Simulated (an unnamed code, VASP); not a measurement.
One calculation of Be3B2C, two programs

INCAR

```
PREC = Accurate
ENCUT = 600
EDIFF = 1E-6
ISMEAR = 0
SIGMA = 0.1
LREAL = F
LASPH = T
NELM = 60
ALGO = Normal
ISIF = 3
LWAVE = F
LCHARG = F
GGA = PE
IBRION = 2
NSW = 90
EDIFFG = -0.04
```

Contents of KPOINTS:

```
Automatic mesh
0
Gamma
  6 6 4
```

Contents of POSCAR:

```
Be3B2C
1.0
    3.0614053900      0.0000000000      0.0000000000
   -1.5307027000      2.6512548400      0.0000000000
    0.0000000000      0.0000000000      5.1207652400
Be B C
3 2 1
Direct
    0.5000000000      0.0000000000      0.0000000000
    0.0000000000      0.5000000000      0.0000000000
    0.5000000000      0.5000000000      0.0000000000
    0.0000000000      0.0000000000      0.8257851700
    0.0000000000      0.0000000000      0.1742148300
    0.0000000000      0.0000000000      0.5000000000
```

Input for the unnamed code:

```yaml
crystal:
  lattice:
    - [3.06140539, 0.0, 0.0]
    - [-1.5307027, 2.65125484, 0.0]
    - [0.0, 0.0, 5.12076524]
  atoms:
    - { symbol: Be, position: [0.5, 0.0, 0.0] }
    - { symbol: Be, position: [0.0, 0.5, 0.0] }
    - { symbol: Be, position: [0.5, 0.5, 0.0] }
    - { symbol: B, position: [0.0, 0.0, 0.82578517] }
    - { symbol: B, position: [0.0, 0.0, 0.17421483] }
    - { symbol: C, position: [0.0, 0.0, 0.5] }
basis:
  ecutwfc: 420
kpoints:
  mp_grid: { grid: [6, 6, 4] }
hamiltonian:
  xc: pbe
scf:
  occupations: { method: gaussian, width: 0.1 }
  lower_state_search: "off"
output:
  forces: true
  stress: true
  eigenvalues: true
relax:
  adjacent_minimum: "off"
  f_tol: 0.04
  max_steps: 70
  cell: { stress_tol: 0.4 }
```

Alike in both runs: task relaxation of cell and atoms; functional PBE; k mesh 6 × 6 × 4; occupations gaussian, width 0.1 eV; no spin polarisation.

|  | VASP | unnamed code |
| --- | --- | --- |
| version | VASP 6.6.1 | unnamed code |
| potentials or method | VASP PAW PBE potentials, release 64 (Be, B, C) | scalar-relativistic, plane waves, PAW |
| plane-wave cutoff (eV) | 600 | 420 |
| valence electrons in the cell | 16 | 16 |

|  | VASP | unnamed code | unnamed code less VASP |
| --- | --- | --- | --- |
| gap on the k mesh at the Fermi level, each at its own relaxed structure (eV) | none | none | - |
| relaxed volume (Å³/atom) | 10.67 | 10.75 | +0.079 |
| relaxed cell length with the largest relative difference (Å) | 4.071 | 4.087 | +0.0155 |
| energy change over the relaxation (meV/atom) | -1803 | -1804 | -1.1 |

A gap of «none» marks a metal or a gap that the smearing closes.

Caveats: the k mesh is coarse (spacing up to 0.39 Å⁻¹), so the values aren't converged; the volume moved by over 15 %.

Time and hardware:

- unnamed code: 21 s of wall time on 1 thread of an Arm Neoverse V2, started by `dft run input.yaml --threads 1 --pin off --max-ram 2048MiB --backend cpu --events-out ev --progress --plain --runs-dir out`.

Each time is that of a single run on a host shared with other jobs, which can slow it. The unnamed code's time covers its whole relaxation, of 16 steps. The unnamed code was a development build.
